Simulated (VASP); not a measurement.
Input:

```yaml
crystal:
  lattice:
    - [0.00000, 2.84633, 2.84633]
    - [2.84633, 0.00000, 2.84633]
    - [2.84633, 2.84633, 0.00000]
  atoms:
    - { symbol: Mg, position: [0.00000, 0.00000, 0.00000] }
    - { symbol: S, position: [0.75000, 0.75000, 0.75000] }
```

Level of theory: PBE GGA, VASP's PBE PAW potentials (set 64) (plane waves; VASP 6.6.1). Settings: 400 eV cut-off, Gaussian smearing of 0.050 eV, potentials Mg S.

Task: Give the energies of bands 2 to 7 at the high-symmetry points, in eV from the valence-band maximum.

Result: 
```tsv
band	Γ	X	U	L	W
2	0.00	-2.77	-2.44	-3.07	-2.26
3	0.00	-1.01	-1.83	-0.32	-1.79
4	0.00	-1.01	-0.80	-0.32	-1.29
5	3.38	3.90	4.83	5.05	5.53
6	7.91	5.62	6.93	7.61	7.81
7	7.91	11.00	9.48	7.61	8.18
```

The gap is direct, 3.38 eV, from the valence maximum at Γ to the conduction minimum at Γ.

The structure comes from a computed database's MgS entry (F-43m); how it stands against other phases isn't given here. It was relaxed first.
